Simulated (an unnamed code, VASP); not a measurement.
## Two plane-wave programs on NbSeS

```
Nb S Se
1.0
     3.37268    0.00000    0.00000
    -1.68634    2.92082    0.00000
     0.00000    0.00000   32.00000
Nb S Se
1 1 1
Direct
  0.00000 0.00000 0.50233
  0.33333 0.66667 0.54964
  0.33333 0.66667 0.44803
```

The cell was built by a generator and needn't be a form met in nature.

Alike in both runs: functional PBE; dispersion D3(BJ); k mesh 6 × 6 × 1; occupations gaussian, width 0.1 eV; no spin polarisation.

The unnamed code relaxed the structure, and its values are those at the end. VASP's run is a single point on that final structure, the one shown.

```csv
,VASP,unnamed code
version,VASP 6.6.1,unnamed code
potentials or method,"VASP PAW PBE potentials, release 64 (Nb_sv, S, Se)","scalar-relativistic, plane waves, PAW"
plane-wave cutoff (eV),520,420
valence electrons in the cell,25,35
```

|  | VASP | unnamed code | unnamed code less VASP |
| --- | --- | --- | --- |
| gap on the k mesh at the Fermi level (eV) | none | none | - |
| rms of the force components (eV/Å) | 0.013 | 0.001 | -0.0115 |
| work function, face that differs most (eV) | 5.81 | 5.83 | +0.023 |

A gap of «none» marks a metal or a gap that the smearing closes. The two sets of potentials don't hold the same shells in valence.
